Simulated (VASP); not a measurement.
# MgZn3O4 (Cmmm) in VASP: relaxation of cell and atoms with PBEsol

Aim: the relaxation of cell and atoms of MgZn3O4 with PBEsol.

Program: VASP 6.6.1. These are calculated values, not measurements. Logs are shortened: lines on timing, memory, paths and dates and some standing lists are left out, and cuts for length are marked.

## (1) The cell of the first run

Symmetry: Cmmm, No. 65, orthorhombic system. Conventional cell: a = 6.028 Å, b = 8.525 Å, c = 3.014 Å, α = 90.00°, β = 90.00°, γ = 90.00°. Zn (site symmetry mmm) has 6 O at 2.13 Å within 2.8 Å. Within 2.8 Å of Zn (site symmetry 2/m) lie 6 O at 2.13 Å. Within 2.8 Å of Mg (site symmetry mmm) lie 6 O at 2.13 Å. Within 2.8 Å of O (site symmetry m2m) lie 5 Zn at 2.13 Å and 1 Mg at 2.13 Å. Within 2.8 Å of O (site symmetry 2mm) lie 4 Zn at 2.13 Å and 2 Mg at 2.13 Å.

## (2) Relaxation of cell and atoms, PBEsol

INCAR

```
SYSTEM = MgZn3O4
PREC = Accurate
ENCUT = 600
EDIFF = 1E-6
ISMEAR = -1
SIGMA = 0.02
LREAL = Auto
LASPH = .TRUE.
NELM = 60
ALGO = Normal
ISIF = 3
LWAVE = .FALSE.
LCHARG = .FALSE.
GGA = PS
IBRION = 2
NSW = 90
EDIFFG = -0.005
```

KPOINTS

```
regular mesh
0
G
  5 5 5
  0 0 0
```

POSCAR

```
MgZn3O4
1.0
    0.0000000000      4.2625000000      4.2625000000
    4.2625000000      0.0000000000      4.2625000000
    4.2625000000      4.2625000000      0.0000000000
Zn Mg O
6 2 8
Direct
    0.0000000000      0.0000000000      0.0000000000
    0.0000000000      0.0000000000      0.5000000000
    0.0000000000      0.5000000000      0.0000000000
    0.0000000000      0.5000000000      0.5000000000
    0.5000000000      0.0000000000      0.0000000000
    0.5000000000      0.0000000000      0.5000000000
    0.5000000000      0.5000000000      0.0000000000
    0.5000000000      0.5000000000      0.5000000000
    0.2500000000      0.2500000000      0.2500000000
    0.2500000000      0.2500000000      0.7500000000
    0.2500000000      0.7500000000      0.2500000000
    0.2500000000      0.7500000000      0.7500000000
    0.7500000000      0.2500000000      0.2500000000
    0.7500000000      0.2500000000      0.7500000000
    0.7500000000      0.7500000000      0.2500000000
    0.7500000000      0.7500000000      0.7500000000
```

Potentials or basis: VASP PAW PBE potentials, release 64 (Zn, Mg, O).

On the command line:

```bash
$ cat potpaw_PBE.64/Zn/POTCAR potpaw_PBE.64/Mg/POTCAR potpaw_PBE.64/O/POTCAR > POTCAR
$ mpirun -np 1 vasp_std > vasp.out
```

OUTCAR:

```text
SYSTEM = MgZn3O4
   PREC = Accurate
   ENCUT = 600
   EDIFF = 1E-6
   ISMEAR = -1
   LREAL = Auto
   LASPH = .TRUE.
   NELM = 60
   ISIF = 3
   GGA = PS
   IBRION = 2
   NSW = 90
   EDIFFG = -0.005

 ion  position               nearest neighbor table
   1  0.000  0.000  0.000-  10 2.13  11 2.13  12 2.13  13 2.13  14 2.13  15 2.13   2 3.01   3 3.01
                             5 3.01   2 3.01   4 3.01   6 3.01   3 3.01   4 3.01   7 3.01   5 3.01
   2  0.000  0.000  0.500-   9 2.13  11 2.13  12 2.13  13 2.13  14 2.13  16 2.13   1 3.01   4 3.01
                             6 3.01   1 3.01   3 3.01   5 3.01   3 3.01   4 3.01   8 3.01   5 3.01
   3  0.000  0.500  0.000-   9 2.13  10 2.13  12 2.13  13 2.13  15 2.13  16 2.13   1 3.01   4 3.01
                             7 3.01   2 3.01   4 3.01   8 3.01   1 3.01   2 3.01   5 3.01   5 3.01
   4  0.000  0.500  0.500-   9 2.13  10 2.13  11 2.13  14 2.13  15 2.13  16 2.13   2 3.01   3 3.01
                             8 3.01   1 3.01   3 3.01   7 3.01   1 3.01   2 3.01   6 3.01   6 3.01
   5  0.500  0.000  0.000-   9 2.13  10 2.13  11 2.13  14 2.13  15 2.13  16 2.13   1 3.01   6 3.01
                             7 3.01   2 3.01   6 3.01   8 3.01   3 3.01   7 3.01   8 3.01   1 3.01
   6  0.500  0.000  0.500-   9 2.13  10 2.13  12 2.13  13 2.13  15 2.13  16 2.13   2 3.01   5 3.01
                             8 3.01   1 3.01   5 3.01   7 3.01   4 3.01   7 3.01   8 3.01   1 3.01
   7  0.500  0.500  0.000-   9 2.13  11 2.13  12 2.13  13 2.13  14 2.13  16 2.13   3 3.01   5 3.01
                             8 3.01   4 3.01   6 3.01   8 3.01   1 3.01   5 3.01   6 3.01   1 3.01
   8  0.500  0.500  0.500-  10 2.13  11 2.13  12 2.13  13 2.13  14 2.13  15 2.13   4 3.01   6 3.01
                             7 3.01   3 3.01   5 3.01   7 3.01   2 3.01   5 3.01   6 3.01   2 3.01
   9  0.250  0.250  0.250-   2 2.13   3 2.13   4 2.13   5 2.13   6 2.13   7 2.13
  10  0.250  0.250  0.750-   1 2.13   3 2.13   4 2.13   5 2.13   6 2.13   8 2.13
  11  0.250  0.750  0.250-   1 2.13   2 2.13   4 2.13   5 2.13   7 2.13   8 2.13
  12  0.250  0.750  0.750-   1 2.13   2 2.13   3 2.13   6 2.13   7 2.13   8 2.13
  13  0.750  0.250  0.250-   1 2.13   2 2.13   3 2.13   6 2.13   7 2.13   8 2.13
  14  0.750  0.250  0.750-   1 2.13   2 2.13   4 2.13   5 2.13   7 2.13   8 2.13
  15  0.750  0.750  0.250-   1 2.13   3 2.13   4 2.13   5 2.13   6 2.13   8 2.13
  16  0.750  0.750  0.750-   2 2.13   3 2.13   4 2.13   5 2.13   6 2.13   7 2.13

  LATTYP: Found a face centered cubic cell.
 ALAT       =     8.5250000000

  Lattice vectors:

 A1 = (   0.0000000000,   4.2625000000,   4.2625000000)
 A2 = (   4.2625000000,   0.0000000000,   4.2625000000)
 A3 = (   4.2625000000,   4.2625000000,   0.0000000000)

Analysis of symmetry for initial positions (statically):
=====================================================================
 Subroutine PRICEL returns following result:

  LATTYP: Found a base centered orthorhombic cell.
 ALAT       =     6.0280853096
 B/A-ratio  =     1.4142135624
 C/A-ratio  =     0.5000000000

  Lattice vectors:

 A1 = (  -2.1312500000,   2.1312500000,  -4.2625000000)
 A2 = (  -2.1312500000,   2.1312500000,   4.2625000000)
 A3 = (   2.1312500000,   2.1312500000,   0.0000000000)

   2 primitive cells build up your supercell.

 Routine SETGRP: Setting up the symmetry group for a
 face centered cubic supercell.

 Subroutine GETGRP returns: Found  8 space group operations
 (whereof  8 operations were pure point group operations)
 out of a pool of 48 trial point group operations.

The static configuration has the point symmetry D_2h.

Analysis of symmetry for dynamics (positions and initial velocities):
=====================================================================
 Subroutine PRICEL returns following result:

  LATTYP: Found a base centered orthorhombic cell.
 ALAT       =     6.0280853096
 B/A-ratio  =     1.4142135624
 C/A-ratio  =     0.5000000000

  Lattice vectors:

 A1 = (  -2.1312500000,   2.1312500000,  -4.2625000000)
 A2 = (  -2.1312500000,   2.1312500000,   4.2625000000)
 A3 = (   2.1312500000,   2.1312500000,   0.0000000000)

   2 primitive cells build up your supercell.

 Routine SETGRP: Setting up the symmetry group for a
 face centered cubic supercell.

 Subroutine GETGRP returns: Found  8 space group operations
 (whereof  8 operations were pure point group operations)
 out of a pool of 48 trial point group operations.

The dynamic configuration has the point symmetry D_2h.
[... 62 lines left out ...]
 ===========================================

 Found     27 irreducible k-points:

 Following reciprocal coordinates:
            Coordinates               Weight
  0.000000  0.000000  0.000000      1.000000
  0.200000  0.000000  0.000000      4.000000
  0.000000  0.000000  0.200000      4.000000
  0.400000  0.000000  0.000000      4.000000
  0.000000  0.000000  0.400000      4.000000
  0.200000  0.200000  0.000000      2.000000
[... 16 lines left out ...]
  0.400000  0.400000 -0.200000      2.000000
 -0.400000  0.400000  0.200000      8.000000
 [... further k-points ...]
   k-points           NKPTS =     27   k-points in BZ     NKDIM =     27   number of bands    NBANDS=     74
   number of dos      NEDOS =    301   number of ions     NIONS =     16
   total plane-waves  NPLWV = 110592
   dimension x,y,z NGX =    48 NGY =   48 NGZ =   48
   dimension x,y,z NGXF=    96 NGYF=   96 NGZF=   96
   ions per type =               6   2   8
   NGX,Y,Z   is equivalent  to a cutoff of  13.24, 13.24, 13.24 a.u.
   NGXF,Y,Z  is equivalent  to a cutoff of  26.48, 26.48, 26.48 a.u.
 SYSTEM =  MgZn3O4
   PREC   = accura    normal or accurate (medium, high low for compatibility)
   ISTART =      0    job   : 0-new  1-cont  2-samecut
   ICHARG =      2    charge: 1-file 2-atom 10-const
   ISPIN  =      1    spin polarized calculation?
   LNONCOLLINEAR =      F non collinear calculations
   LSORBIT =      F    spin-orbit coupling
   LASPH  =      T    aspherical Exc in radial PAW
   ENCUT  =  600.0 eV  44.10 Ry    6.64 a.u.  12.04 12.04 12.04*2*pi/ulx,y,z
   NELM   =     60;   NELMIN=  2; NELMDL= -5     # of ELM steps
   EDIFF  = 0.1E-05   stopping-criterion for ELM
   LREAL  =      T    real-space projection
   EDIFFG = -.5E-02   stopping-criterion for IOM
   NSW    =     90    number of steps for IOM
   IBRION =      2    ionic relax: 0-MD 1-quasi-New 2-CG
   NFREE  =      1    steps in history (QN), initial steepest desc. (CG)
   ISIF   =      3    stress and relaxation
   ISYM   =      2    0-nonsym 1-usesym 2-fastsym
   POTIM  = 0.5000    time-step for ionic-motion
   TEBEG  =    0.0;   TEEND  =   0.0 temperature during run
   PSTRESS=    0.0 pullay stress
   NELECT =     124.0000    total number of electrons
   NUPDOWN=      -1.0000    fix difference up-down
   EMIN   =  10.00;   EMAX   =-10.00  energy-range for DOS
   EFERMI =   0.00;   METHOD = LEGACY
   ISMEAR =    -1;   SIGMA  =   0.02  broadening in eV -4-tet -1-fermi 0-gaus
   EFERMI_NEDOS =   21; number of points for ismear=-14 and -15
   IALGO  =     38    algorithm
   IMIX   =      4    mixing-type and parameters
     AMIX     =   0.40;   BMIX     =  1.00
     AMIX_MAG =   1.60;   BMIX_MAG =  1.00
  volume/ion in A,a.u.               =       9.68        65.33
  Fermi-wavevector in a.u.,A,eV,Ry     =   1.520108  2.872587 31.439352  2.310727
  Thomas-Fermi vector in A             =   2.629003
   LORBIT       =      0    0 simple, 1 ext, 2 COOP (PROOUT), +10 PAW based schemes
   GGA     = PS    functional components
   LHFCALC =     F    Hartree Fock is set to
   AEXX    =    0.0000 exact exchange contribution
   IVDW    =     0    specifies the selected vdW correction
   LEPSILON=     F    determine dielectric tensor
   LRPA    =     F    only Hartree local field effects (RPA)
 conjugate gradient relaxation of ions
 non-spin polarized calculation
  energy-cutoff  :      600.00
  volume of cell :      154.89
 maximum number of plane-waves:      5194
   NGX = 25   NGY = 25   NGZ = 25

--------------------------------------- Ionic step        1  -------------------------------------------

 number of electron     124.0000009 magnetization

 Free energy of the ion-electron system (eV)
  ---------------------------------------------------
  ext. energy  EPLUGINS =         0.00000000
  ---------------------------------------------------
  free energy    TOTEN  =       -81.98243257 eV

  energy without entropy =      -81.98243257  energy(sigma->0) =      -81.98243257

------------------------ aborting loop because EDIFF is reached ----------------------------------------

  FORCE on cell =-STRESS in cart. coord.  units (eV):
  Direction    XX          YY          ZZ          XY          YZ          ZX
  --------------------------------------------------------------------------------------
  -------------------------------------------------------------------------------------
  Total       -0.5055020     -0.5055020     -0.5958960      0.3670195      0.0000000      0.0000000
  in kB       -5.2288998     -5.2288998     -6.1639321      3.7964405      0.0000000      0.0000000
  external PRESSURE =      -5.5405772 kB  Pullay stress =       0.0000000 kB
[... 131 lines left out ...]
  FREE ENERGIE OF THE ION-ELECTRON SYSTEM (eV)
  ---------------------------------------------------
  free  energy   TOTEN  =       -82.0132990334 eV

  energy  without entropy=      -82.0132990334  energy(sigma->0) =      -82.01329903

[... ionic steps 4 to 12 ...]

--------------------------------------- Ionic step       13  -------------------------------------------

 number of electron     123.9999973 magnetization

------------------------ aborting loop because EDIFF is reached ----------------------------------------
[... 95 lines left out ...]
--------------------------------------- Ionic step       15  -------------------------------------------

 number of electron     123.9999973 magnetization

 Free energy of the ion-electron system (eV)
  ---------------------------------------------------
  ext. energy  EPLUGINS =         0.00000000
  ---------------------------------------------------
  free energy    TOTEN  =       -82.01403867 eV

  energy without entropy =      -82.01403867  energy(sigma->0) =      -82.01403867

 E-fermi :   3.5386     XC(G=0): -12.2661

 val. band max:        3.0611564100   @ k =   0.0000   0.0000   0.0000
 cond. band min:       4.3209277902   @ k =   0.0000   0.0000   0.0000
 fundamental gap:      1.2597713802
 Fermi energy:         3.5385756207

 k-point     1 :       0.0000    0.0000    0.0000
  band No.  band energies     occupation
      1     -15.5215      2.00000
      2     -14.1693      2.00000
      3     -14.1629      2.00000
      4     -14.0806      2.00000
      5     -14.0728      2.00000
      6     -14.0196      2.00000
[... 1837 lines left out ...]
     73      12.7170      0.00000
     74      12.7797      0.00000

 [... further k-points ...]

------------------------ aborting loop because EDIFF is reached ----------------------------------------

  FORCE on cell =-STRESS in cart. coord.  units (eV):
  Direction    XX          YY          ZZ          XY          YZ          ZX
  --------------------------------------------------------------------------------------
  -------------------------------------------------------------------------------------
  Total        0.0344453      0.0344453      0.0483190      0.0079801      0.0000000      0.0000000
  in kB        0.3577033      0.3577033      0.5017778      0.0828712      0.0000000      0.0000000
  external PRESSURE =       0.4057281 kB  Pullay stress =       0.0000000 kB
[... 31 lines left out ...]
  FREE ENERGIE OF THE ION-ELECTRON SYSTEM (eV)
  ---------------------------------------------------
  free  energy   TOTEN  =       -82.0140386701 eV

  energy  without entropy=      -82.0140386701  energy(sigma->0) =      -82.01403867

 reached required accuracy - stopping structural energy minimisation
```

Wall time 45 min (1 thread of Intel Xeon 6975P-C (Granite Rapids), shared host); peak memory 0.5 GiB.

What came out:

| Property | Result |
| --- | --- |
| Free energy | -82.0140 eV |
| Relaxed volume | 9.64 Å³/atom |
| Relaxed cell | a = 6.019 Å, b = 6.019 Å, c = 6.031 Å, α = 59.93°, β = 59.93°, γ = 59.96° |
| Space group after relaxing (to 0.1 Å) | Cmmm (No. 65) |
| Energy gained by relaxing | 2.0 meV/atom |
| Ionic steps | 15 |
| Pressure after relaxing | 0.0 GPa |
| Largest force after relaxing | 0.005 eV/Å |
| Band gap on the k mesh | 1.26 eV |

Forces on the atoms (eV/Å):
```
Zn   0.000  0.000  0.000
Zn   0.000  0.000  0.000
Zn   0.000  0.000  0.000
Zn   0.000  0.000  0.000
Zn   0.000  0.000  0.000
Zn   0.000  0.000  0.000
Mg   0.000  0.000  0.000
Mg   0.000  0.000  0.000
O    0.000  0.000 -0.005
O    0.000  0.000 -0.005
O    0.002 -0.002  0.000
O    0.002 -0.002  0.000
O   -0.002  0.002  0.000
O   -0.002  0.002  0.000
O    0.000  0.000  0.005
O    0.000  0.000  0.005
```

Step by step:
| step | energy change (eV) | largest force (eV/Å) | pressure (GPa) | volume (Å³) |
| --- | --- | --- | --- | --- |
| 1 | 0.0000 | 0.4088 | -0.55 | 154.89 |
| 2 | -0.0293 | 0.1122 | 0.28 | 154.14 |
| 3 | -0.0309 | 0.0202 | 0.51 | 153.91 |
| 4 | -0.0309 | 0.0285 | 0.49 | 153.93 |
| 5 | -0.0313 | 0.0160 | -0.32 | 154.59 |
| 6 | -0.0315 | 0.0085 | -0.01 | 154.33 |
| 7 | -0.0315 | 0.0075 | -0.04 | 154.34 |
| 8 | -0.0316 | 0.0061 | 0.00 | 154.28 |
| 9 | -0.0316 | 0.0054 | 0.07 | 154.22 |
| 10 | -0.0316 | 0.0054 | 0.10 | 154.24 |
| 11 | -0.0316 | 0.0058 | 0.08 | 154.26 |
| 12 | -0.0316 | 0.0055 | 0.06 | 154.27 |
| 13 | -0.0316 | 0.0056 | 0.05 | 154.28 |
| 14 | -0.0316 | 0.0087 | 0.02 | 154.30 |
| 15 | -0.0316 | 0.0048 | 0.04 | 154.28 |

Final structure:
```xyz
16
Lattice="0.0056 4.2589 4.2529 4.2589 0.0056 4.2529 4.2645 4.2645 0.0000" Properties=species:S:1:pos:R:3 pbc="T T T"
Zn    0.0000    0.0000    0.0000
Zn    2.1322    2.1322    0.0000
Zn    2.1295    0.0028    2.1265
Zn    4.2617    2.1350    2.1265
Zn    0.0028    2.1295    2.1265
Zn    2.1350    4.2617    2.1265
Mg    2.1322    2.1322    4.2529
Mg    4.2645    4.2645    4.2529
O     2.1322    2.1322    2.1410
O     4.2645    4.2645    2.1410
O     4.2417    2.1551    4.2529
O     6.3739    4.2873    4.2529
O     2.1551    4.2417    4.2529
O     4.2873    6.3739    4.2529
O     4.2645    4.2645    6.3649
O     6.3967    6.3967    6.3649
```

Levels at points of the mesh, in eV from the valence-band top:
| k point | band 60 | band 61 | band 62 | band 63 | band 64 | band 65 |
| --- | --- | --- | --- | --- | --- | --- |
| (0.00, 0.00, 0.00) | -0.08 | 0.00 | 0.00 | 1.26 | 4.11 | 5.01 |

Caveat: the PAW data sets were made with another functional, which shifts forces and pressure a little.
